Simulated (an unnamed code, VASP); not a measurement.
# Ti2CCl2 (Ti2CCl2 MXene monolayer): VASP beside the unnamed code, part 2 of 2

Aim: how closely do two programs agree when they are given the same cell, functional and k mesh? Of the first pair: The structure shown is the start of the unnamed-code relaxation below; VASP solves that cell, so the two are compared at the walk's first step.

VASP 6.6.1 and the unnamed code.

So far: Starting point; the unnamed code: relaxation, PBE with D3(BJ).

### 3. VASP: single point, PBE with D3(BJ), start cell, pair 1

Level of this step: PBE with D3(BJ), zero-moment start; plane waves and PAW (Cl, Ti_sv, C) (VASP).

The same cell, functional, mesh and smearing now go to VASP, with its own data sets.

Lines of VASP's logs that name or quote its potential files are left out.

The input, INCAR:

```
SYSTEM = Ti2CCl2
PREC = Accurate
ENCUT = 520
EDIFF = 1E-06
NELM = 200
ISMEAR = -1
SIGMA = 0.05
LREAL = .FALSE.
ALGO = Normal
GGA = PE
IVDW = 12
NBANDS = 29
ISPIN = 2
MAGMOM = 0 0 -0 -0 0
LASPH = .TRUE.
LMAXMIX = 4
LORBIT = 11
LWAVE = .FALSE.
LCHARG = .FALSE.
ISIF = 2
LDIPOL = .TRUE.
IDIPOL = 3
DIPOL = 0.5 0.5 0.5
LVHAR = .TRUE.
GGA_COMPAT = .FALSE.
NELMDL = -8
KPAR = 2
```

The input, POSCAR:

```
Ti2CCl2
1.0
    3.1002400000      0.0000000000      0.0000000000
   -1.5501200000      2.6848870000      0.0000000000
    0.0000000000      0.0000000000     42.6216120000
Cl Ti C
2 2 1
Direct
    0.3333332092      0.6666664184      0.4317058679
    0.6666666046      0.3333332092      0.5682941321
    0.6666666046      0.3333332092      0.4712992554
    0.3333332092      0.6666664184      0.5287007446
    0.0000000000      0.0000000000      0.5000000000
```

The input, KPOINTS:

```
Automatic mesh
0
Gamma
12 12 1
0 0 0
```

The projector-augmented-wave data sets are Cl, Ti_sv and C (PBE family, release 64).

Run with:

```
mpirun -np 2 vasp_std
```

Numbers of over 12 decimals in the logs are rounded to 6 here.

Log:

```text
[banner, memory and clock lines left out]
running    2 mpi-ranks, on    1 nodes
 distrk:  each k-point on    1 cores,    2 groups
 distr:  one band on    1 cores,    1 groups

 POSCAR found type information on POSCAR ClTiC
 POSCAR found :  3 types and       5 ions
 LDA part: xc-table for (Slater+PW92), standard interpolation
 POSCAR, INCAR and KPOINTS ok, starting setup
 FFT: planning ... GRIDC
 FFT: planning ... GRID_SOFT
 FFT: planning ... GRID
 WAVECAR not read
 entering main loop
       N       E                     dE             d eps       ncg     rms          rms(c)
DAV:   1     0.431924770234E+03    0.43192E+03   -0.19715E+04  2708   0.118E+03
DAV:   2     0.238895999057E+02   -0.40804E+03   -0.39886E+03  2872   0.331E+02
DAV:   3    -0.379036779597E+02   -0.61793E+02   -0.61053E+02  3367   0.124E+02
DAV:   4    -0.435317365117E+02   -0.56281E+01   -0.56157E+01  3375   0.346E+01
DAV:   5    -0.439727054874E+02   -0.44097E+00   -0.44091E+00  3201   0.723E+00
DAV:   6    -0.439831076214E+02   -0.10402E-01   -0.10402E-01  3351   0.150E+00
DAV:   7    -0.439835138756E+02   -0.40625E-03   -0.40625E-03  3262   0.218E-01
DAV:   8    -0.439835198736E+02   -0.59980E-05   -0.59976E-05  3436   0.352E-02    0.229E+01
DAV:   9    -0.355735725739E+02    0.84099E+01   -0.52267E+01  2925   0.529E+01    0.775E+00
DAV:  10    -0.351732732420E+02    0.40030E+00   -0.66432E+00  2774   0.204E+01    0.537E+00
DAV:  11    -0.350643070485E+02    0.10897E+00   -0.88571E-01  2768   0.721E+00    0.123E+00
DAV:  12    -0.350642449689E+02    0.62080E-04   -0.93949E-02  3302   0.182E+00    0.946E-01
DAV:  13    -0.350585137766E+02    0.57312E-02   -0.31608E-02  3104   0.158E+00    0.289E-01
DAV:  14    -0.350579825194E+02    0.53126E-03   -0.28922E-03  3022   0.317E-01    0.136E-01
[...]
DAV:  22    -0.350591990718E+02   -0.46103E-04   -0.14255E-06  2142   0.377E-03    0.208E-03
DAV:  23    -0.350592647320E+02   -0.65660E-04   -0.10970E-06  2053   0.330E-03    0.132E-03
DAV:  24    -0.350592897115E+02   -0.24980E-04   -0.68554E-07  1988   0.255E-03    0.682E-04
DAV:  25    -0.350592978134E+02   -0.81018E-05   -0.12799E-07  1765   0.117E-03    0.457E-04
DAV:  26    -0.350593044270E+02   -0.66136E-05   -0.12633E-07  1768   0.136E-03    0.198E-04
DAV:  27    -0.350593070729E+02   -0.26460E-05   -0.51668E-08  1666   0.621E-04    0.110E-04
DAV:  28    -0.350593081438E+02   -0.10708E-05   -0.19813E-08  1475   0.429E-04    0.816E-05
DAV:  29    -0.350593086061E+02   -0.46239E-06   -0.59456E-09  1457   0.306E-04
   1 F= -.36673201E+02 E0= -.36664030E+02  d E =-.183424E-01  mag=    -0.0000
```

Hardware: 2 MPI ranks of AMD EPYC 7R43 (Zen 3), shared host.

From OUTCAR (step 3):

```text
ion  position               nearest neighbor table
   1  0.333  0.667  0.432-   3 2.46   3 2.46   3 2.46
   2  0.667  0.333  0.568-   4 2.46   4 2.46   4 2.46
   3  0.667  0.333  0.471-   5 2.17   5 2.17   5 2.17   1 2.46   1 2.46   1 2.46
   4  0.333  0.667  0.529-   5 2.17   5 2.17   5 2.17   2 2.46   2 2.46   2 2.46
   5  0.000  0.000  0.500-   4 2.17   3 2.17   3 2.17   4 2.17   4 2.17   3 2.17

  LATTYP: Found a hexagonal cell.
 ALAT       =     3.1002400000
 C/A-ratio  =    13.7478427477

 Subroutine GETGRP returns: Found 12 space group operations
 (whereof 12 operations were pure point group operations)

The static configuration has the point symmetry D_3d.

 Found     19 irreducible k-points:

   k-points           NKPTS =     19   k-points in BZ     NKDIM =     19   number of bands    NBANDS=     29

   dimension x,y,z NGX =    24 NGY =   24 NGZ =  320
   dimension x,y,z NGXF=    48 NGYF=   48 NGZF=  640

   ENCUT  =  520.0 eV  38.22 Ry    6.18 a.u.   5.76  5.76 79.25*2*pi/ulx,y,z

   NELECT =      42.0000    total number of electrons

 k-points in reciprocal lattice and weights: Automatic mesh
   0.00000000  0.00000000  0.00000000       0.007
   0.08333333 -0.00000000  0.00000000       0.042
   0.16666667 -0.00000000  0.00000000       0.042
   0.25000000 -0.00000000  0.00000000       0.042
   0.33333333 -0.00000000  0.00000000       0.042
   0.41666667 -0.00000000  0.00000000       0.042
   0.50000000 -0.00000000  0.00000000       0.021
   0.08333333  0.08333333  0.00000000       0.042
   0.16666667  0.08333333  0.00000000       0.083
[...]
0.33333333  0.25000000  0.00000000       0.083
   0.33333333  0.33333333  0.00000000       0.014

 dipolmoment           0.000000      0.000000      0.000000 electrons x Angstroem

 average (electrostatic) potential at core
       1 -98.9124       2 -98.9124       3 -83.1594       4 -83.1594       5 -56.0788

 E-fermi :  -1.6019

 spin component 1
 k-point     1 :       0.0000    0.0000    0.0000
  band No.  band energies     occupation
    ...
     17      -4.9292      1.00000
     18      -4.9292      1.00000
     19      -3.3597      1.00000
     20      -3.3596      1.00000
     21      -2.0043      0.99968
     22      -1.5401      0.22519
     23      -1.5401      0.22519
     24      -0.2970      0.00000
     25      -0.2970      0.00000
     26      -0.2677      0.00000
    ...

 k-point     2 :       0.0833   -0.0000    0.0000
  band No.  band energies     occupation
    ...
     17      -4.9970      1.00000
     18      -4.9832      1.00000
     19      -3.7966      1.00000
     20      -3.5016      1.00000
     21      -1.9442      0.99894
     22      -1.5809      0.39659
     23      -1.4055      0.01932
     24      -0.3592      0.00000
     25      -0.2879      0.00000
     26      -0.2442      0.00000
    ...

 k-point     3 :       0.1667   -0.0000    0.0000
  band No.  band energies     occupation
    ...
     17      -5.1827      1.00000
     18      -5.0454      1.00000
     19      -4.5324      1.00000
     20      -3.7539      1.00000
     21      -2.2207      1.00000
     22      -1.4001      0.01737
     23      -1.0877      0.00003
     24      -0.4489      0.00000
     25      -0.2402      0.00000
     26      -0.1664      0.00000
    ...

 k-point     4 :       0.2500   -0.0000    0.0000
  band No.  band energies     occupation
    ...
     17      -5.4263      1.00000
     18      -5.2627      1.00000
     19      -4.9313      1.00000
     20      -3.9092      1.00000
     21      -2.7047      1.00000
     22      -1.0117      0.00001
     23      -0.6630      0.00000
     24      -0.4072      0.00000
     25      -0.1456      0.00000
     26      -0.0398      0.00000
    ...

 k-point     5 :       0.3333   -0.0000    0.0000
  band No.  band energies     occupation
    ...
     17      -5.6429      1.00000
     18      -5.6072      1.00000
     19      -5.0397      1.00000
     20      -3.9526      1.00000
     21      -3.1391      1.00000
     22      -0.6002      0.00000
     23      -0.2102      0.00000
     24      -0.1976      0.00000
     25       0.0676      0.00000
     26       0.1535      0.00000
    ...

 k-point     6 :       0.4167   -0.0000    0.0000
  band No.  band energies     occupation
    ...
     17      -5.9518      1.00000
     18      -5.7896      1.00000
     19      -5.0122      1.00000
     20      -3.9540      1.00000
     21      -3.4327      1.00000
     22      -0.4908      0.00000
     23       0.1883      0.00000
     24       0.2668      0.00000
     25       0.3395      0.00000
     26       0.5054      0.00000
    ...

 Edisp (eV)   -1.61389

  Total       2.42861     2.42861    -4.30670     0.00000     0.00000     0.00000
  in kB      10.96773    10.96773   -19.44931     0.00000     0.00000     0.00000
  external pressure =        0.83 kB  Pullay stress =        0.00 kB

  energy-cutoff  :      520.00
  volume of cell :      354.77
      direct lattice vectors                 reciprocal lattice vectors
     3.100240000  0.000000000  0.000000000     0.322555673  0.186227577  0.000000000
    -1.550120000  2.684887000  0.000000000     0.000000000  0.372455154  0.000000000
     0.000000000  0.000000000 42.621612000     0.000000000  0.000000000  0.023462275

 POSITION                                       TOTAL-FORCE (eV/Angst)
 -----------------------------------------------------------------------------------
      0.00000      1.78992     18.40000        -0.000000     -0.000000     -0.100915
      1.55012      0.89496     24.22161        -0.000000      0.000000      0.100915
      1.55012      0.89496     20.08753         0.000000     -0.000000      1.983716
      0.00000      1.78992     22.53408        -0.000000      0.000000     -1.983716
      0.00000      0.00000     21.31081         0.000000     -0.000000      0.000000
 -----------------------------------------------------------------------------------
    total drift:                                0.000000      0.002671      0.000000

  FREE ENERGIE OF THE ION-ELECTRON SYSTEM (eV)
  ---------------------------------------------------
  free  energy   TOTEN  =       -36.6732013416 eV

  energy  without entropy=      -36.6548589561  energy(sigma->0) =      -36.66403015

 vacuum level on the upper side and lower side of the slab         2.522         2.522

 total charge
# of ion       s       p       d       tot
------------------------------------------
    1        1.607   3.562   0.000   5.169
    2        1.607   3.562   0.000   5.169
    3        2.175   6.181   1.955  10.311
    4        2.175   6.181   1.955  10.311
    5        0.882   1.507   0.000   2.389
--------------------------------------------------
tot          8.446  20.993   3.910  33.350

 magnetization (x)
# of ion       s       p       d       tot
------------------------------------------
    1        0.000   0.000   0.000   0.000
    2        0.000   0.000   0.000   0.000
    3        0.000  -0.000  -0.000  -0.000
    4        0.000  -0.000  -0.000  -0.000
    5        0.000  -0.000   0.000  -0.000
--------------------------------------------------
tot          0.000   0.000  -0.000   0.000

[... 1 further part left out ...]
```

This run allows spin, but its moments start at zero, where symmetry between the spins tends to hold them, although Ti can carry a moment.

### 4. Side by side

Known differences besides the potentials themselves: the unnamed code cuts the interaction across the vacuum, VASP repeats the sheet with a dipole correction (LDIPOL); the cutoff is 420 eV in the unnamed code and 520 eV in VASP. Total energies have different zeros and are not compared.

Forces (eV/Å; atoms numbered as in POSCAR):

```csv
atom,"unnamed code x, y, z","VASP x, y, z"
Cl1,"0.000, 0.000, -0.094","0.000, 0.000, -0.101"
Cl2,"0.000, 0.000, 0.094","0.000, 0.000, 0.101"
Ti3,"0.000, 0.000, 2.000","0.000, 0.000, 1.984"
Ti4,"0.000, 0.000, -2.000","0.000, 0.000, -1.984"
C5,"0.000, 0.000, 0.000","0.000, 0.000, 0.000"
```

The forces differ by 6.2 meV/Å r.m.s., which is 0.9 % of the r.m.s. force of 0.725 eV/Å (both taken over all components). Moments aren't recorded for both runs of this pair, so they may hold unlike magnetic states. Where the cell holds vacuum, a pressure given here is an average over it and none of the material.

### 5. The unnamed code: relaxation, PBE with D3(BJ)

This run makes the geometry at which the two programs are then compared.

The structure compared here is the end of the unnamed-code relaxation.

This is the run of step 2 again, met here at its other cell.

### 6. VASP: single point, PBE with D3(BJ), relaxed cell, pair 2

The same cell, functional, mesh and smearing now go to VASP, with its own data sets.

INCAR is that of step 3.

The input, POSCAR:

```
Ti2CCl2
1.0
    3.1997208214      0.0000000000      0.0000000000
   -1.5998604107      2.7710395163      0.0000000000
    0.0000000000      0.0000000000     42.6216120045
Cl Ti C
2 2 1
Direct
    0.3333333333      0.6666666667      0.4351684639
    0.6666666667      0.3333333333      0.5648315361
    0.6666666667      0.3333333333      0.4745119773
    0.3333333333      0.6666666667      0.5254880227
    0.0000000000      0.0000000000      0.5000000000
```

KPOINTS is that of step 3.

Run with:

```
mpirun -np 2 vasp_std
```

Log:

```text
[... set-up lines as in an earlier step ...]
 entering main loop
       N       E                     dE             d eps       ncg     rms          rms(c)
DAV:   1     0.427052336407E+03    0.42705E+03   -0.19624E+04  2740   0.117E+03
DAV:   2     0.249869506266E+02   -0.40207E+03   -0.39239E+03  2838   0.327E+02
DAV:   3    -0.384770604698E+02   -0.63464E+02   -0.62730E+02  3453   0.125E+02
DAV:   4    -0.440099453579E+02   -0.55329E+01   -0.55218E+01  3401   0.342E+01
[...]
DAV:  26    -0.354516867397E+02   -0.46510E-05   -0.60053E-08  1788   0.881E-04    0.294E-04
DAV:  27    -0.354516912191E+02   -0.44794E-05   -0.11008E-07  1807   0.769E-04    0.241E-04
DAV:  28    -0.354516919815E+02   -0.76237E-06   -0.11241E-08  1574   0.434E-04
   1 F= -.37021469E+02 E0= -.37012005E+02  d E =-.189285E-01  mag=     0.0000
```

Parts of OUTCAR (step 6):

```text
 Edisp (eV)   -1.56978

  Total       0.02646     0.02646     0.01430    -0.00000    -0.00000    -0.00000
  in kB       0.11219     0.11219     0.06062    -0.00000    -0.00000    -0.00000
  external pressure =        0.10 kB  Pullay stress =        0.00 kB

 POSITION                                       TOTAL-FORCE (eV/Angst)
 -----------------------------------------------------------------------------------
     -0.00000      1.84736     18.54758        -0.000000      0.000000     -0.001526
      1.59986      0.92368     24.07403         0.000000     -0.000000      0.001526
      1.59986      0.92368     20.22447         0.000000      0.000000     -0.022069
     -0.00000      1.84736     22.39715        -0.000000     -0.000000      0.022069
      0.00000      0.00000     21.31081        -0.000000      0.000000      0.000000
 -----------------------------------------------------------------------------------
    total drift:                                0.000000      0.000000     -0.000000

  FREE ENERGIE OF THE ION-ELECTRON SYSTEM (eV)
  ---------------------------------------------------
  free  energy   TOTEN  =       -37.0214694940 eV

  energy  without entropy=      -37.0025409690  energy(sigma->0) =      -37.01200523

 magnetization (x)
# of ion       s       p       d       tot
------------------------------------------
    1       -0.000  -0.000   0.000  -0.000
    2       -0.000  -0.000   0.000  -0.000
    3        0.000   0.000   0.000   0.000
    4        0.000   0.000   0.000   0.000
    5       -0.000  -0.000   0.000  -0.000
--------------------------------------------------
tot         -0.000  -0.000   0.000   0.000

[... 1 part as in an earlier step ...]

[... 2 further parts left out ...]
[key lines of the parts left out:]
E-fermi :  -2.1491
```

### 7. Differences

The largest component of a force difference here is 21 meV/Å. Where the cell holds vacuum, a pressure given here is an average over it and none of the material.

### 8. Outcome

```json
{
  "r.m.s. force difference (single point, PBE with D3(BJ), start cell, pair 1)": "0.86 % of the r.m.s. force",
  "r.m.s. force difference (single point, PBE with D3(BJ), relaxed cell, pair 2)": "7.8 meV/Å"
}
```

The r.m.s. force difference is 7.8 meV/Å (single point, PBE with D3(BJ), relaxed cell, pair 2), within the 12 meV/Å picked in this series as the mark of a large difference. Such differences can come from data sets, numerical settings and the points named under the comparisons, not from the functional's error against experiment.

[Lines on the potential files, build, host, timing and source positions are cut from VASP's logs without a mark.]

[Logs are printed without paths, hosts, clocks, repeated set-up lines and the standing remarks that a program may print on its own settings, such as how far it seeks lower states.]

[Hosts, paths, dates, database ids (printed as entryN), source tags and the programs' standing remarks are cut or masked in the printed files.]

[VASP runs that did not converge can be left out without a line of their own.]
